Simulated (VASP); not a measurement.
Consider the following.

```xyz
2
Lattice="1.5929 -2.7590 0.0000 1.5929 2.7590 0.0000 0.0000 0.0000 5.1347" Properties=species:S:1:pos:R:3 pbc="T T T"
Zr     1.5929     0.9197     1.2837
Zr     1.5929    -0.9197     3.8510
```

Calculation: vdW-DF-cx, VASP's PBE PAW potentials (set 64) (plane waves; VASP). Settings: 520 eV cut-off, 15×15×8 Γ-centred mesh, tetrahedra with Blöchl corrections, potentials Zr_sv.

Tabulate the total density of states (states/eV per cell) against energy (eV; zero at the valence-band maximum or, without a gap, the Fermi level), up to about 0.7 eV. The run has only 16 bands, semicore states included, so states higher up are incomplete and are left out.

```tsv
E (eV)	DOS (states/eV)
-9.91	0.00
-9.37	0.00
-8.82	0.00
-8.28	0.00
-7.73	0.00
-7.08	0.00
-6.53	0.00
-5.99	0.00
-5.44	0.08
-4.90	0.18
-4.35	0.27
-3.81	0.42
-3.15	1.40
-2.61	2.27
-2.06	2.65
-1.52	2.00
-0.97	3.15
-0.43	1.29
0.12	3.41
0.66	3.29
```
Within 2 eV below the Fermi level the largest weight inside VASP's projection spheres is Zr d.

The compound is Zr in the hcp structure. It was relaxed first.
